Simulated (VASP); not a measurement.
Calculation: PBEsol GGA, VASP's PBE PAW potentials (set 64) (plane waves; VASP).

The input files of a VASP run:

### INCAR
```
ENCUT = 520
PREC = Accurate
NELM = 100   ! most electronic steps
LORBIT = 11   ! lm-projected
ISMEAR = 0
LCHARG = .FALSE.
ALGO = Normal   ! blocked Davidson
SIGMA = 0.05   ! width (eV)
LREAL = .FALSE.   ! projection in real space or not
LMAXMIX = 6
SYSTEM = HfO
LASPH = .TRUE.
EDIFF = 1E-7   ! SCF stop (eV)
LWAVE = .FALSE.
GGA = PS
ICHARG = 11   ! fixed density
```

File POSCAR:
```
HfO
1
   -0.0000000000     2.4440373685     2.4440373685
    2.4440373685     0.0000000000     2.4440373685
    2.4440373685     2.4440373685    -0.0000000000
Hf O
1 1
Direct
  0.0000000000   0.0000000000   0.0000000000
  0.2500000000   0.2500000000   0.2500000000
```

File KPOINTS:
```
k-points along high-symmetry lines
15
Line-mode
Reciprocal
  0.000000   0.000000   0.000000 ! GAMMA
 -0.500000  -0.500000   0.000000 ! X

 -0.500000  -0.500000   0.000000 ! X
 -0.375000  -0.375000   0.250000 ! U

 -0.375000   0.000000   0.375000 ! K
  0.000000   0.000000   0.000000 ! GAMMA

  0.000000   0.000000   0.000000 ! GAMMA
 -0.000000  -0.000000   0.500000 ! L

 -0.000000  -0.000000   0.500000 ! L
 -0.500000  -0.250000   0.250000 ! W

 -0.500000  -0.250000   0.250000 ! W
 -0.500000  -0.500000   0.000000 ! X
```

POTCAR, in this order: Hf_pv O (PBE.64 set). Program: vasp_std. Read from the step before: CHGCAR.

Output of the run:

**OSZICAR**
```
       N       E                     dE             d eps       ncg     rms          rms(c)
DAV:   1     0.499540020424E+02    0.49954E+02   -0.89609E+03  2160   0.127E+03
DAV:   2    -0.183029604603E+02   -0.68257E+02   -0.64389E+02  2880   0.259E+02
DAV:   3    -0.210436614798E+02   -0.27407E+01   -0.27051E+01  2676   0.431E+01
DAV:   4    -0.210747116614E+02   -0.31050E-01   -0.30703E-01  2532   0.493E+00
DAV:   5    -0.210753434073E+02   -0.63175E-03   -0.62954E-03  2716   0.548E-01
DAV:   6    -0.210753606032E+02   -0.17196E-04   -0.17195E-04  2688   0.792E-02
DAV:   7    -0.210753610929E+02   -0.48974E-06   -0.48999E-06  2712   0.116E-02
DAV:   8    -0.210753611112E+02   -0.18306E-07   -0.18678E-07  2284   0.194E-03
   1 F= -.21075361E+02 E0= -.21073556E+02  d E =-.361099E-02
```

File OUTCAR:
```
 val. band max:        6.1005064454   @ k =  -0.5000  -0.2679   0.2321

 cond. band min:       6.1100731072   @ k =  -0.0357  -0.0179   0.4821



 k-point     1 :       0.0000    0.0000    0.0000
  band No.  band energies     occupation
      1     -25.7300      2.00000
      2     -25.7300      2.00000
      3     -25.7300      2.00000
      4     -15.4647      2.00000
      5      -1.6288      2.00000
      6      -1.6288      2.00000
      7      -1.6288      2.00000
      8       3.1477      2.00000
      9       7.7421      0.00000
     10       7.7421      0.00000
     11      10.8604      0.00000
     12      10.8604      0.00000

 k-point     2 :      -0.0357   -0.0357    0.0000
  band No.  band energies     occupation
      1     -25.7381      2.00000
      2     -25.7321      2.00000
      3     -25.7321      2.00000
      4     -15.4509      2.00000
      5      -1.6640      2.00000
      6      -1.6149      2.00000
      7      -1.6149      2.00000
      8       3.2337      2.00000
      9       7.6577      0.00000
     10       7.7600      0.00000
     11      10.8706      0.00000
     12      10.8740      0.00000

 k-point     3 :      -0.0714   -0.0714    0.0000
  band No.  band energies     occupation
      1     -25.7619      2.00000
      2     -25.7383      2.00000
      3     -25.7383      2.00000
      4     -15.4095      2.00000
      5      -1.7604      2.00000
      6      -1.5736      2.00000
      7      -1.5736      2.00000
      8       3.4811      2.00000
      9       7.4228      0.00000
     10       7.8132      0.00000
     11      10.8992      0.00000
     12      10.9123      0.00000

 k-point     4 :      -0.1071   -0.1071    0.0000
  band No.  band energies     occupation
      1     -25.7998      2.00000
      2     -25.7482      2.00000
      3     -25.7482      2.00000
      4     -15.3435      2.00000
      5      -1.8956      2.00000
      6      -1.5060      2.00000
      7      -1.5060      2.00000
...
```

The density is held fixed in this step, so its total energy and stress have no physical meaning. The crystal is a metal in this run, which has no spin polarisation: the "val. band max" and "cond. band min" lines give only the highest filled and lowest empty levels among the sampled k-points, not the edges of a gap. Unless said otherwise, spin-orbit coupling is left out, though it shifts the bands of the heavy elements here.

The structure was generated: HfO was put into the zinc blende type (F-43m), which need not be its known phase. It was relaxed first, which changed the volume by -32 %.
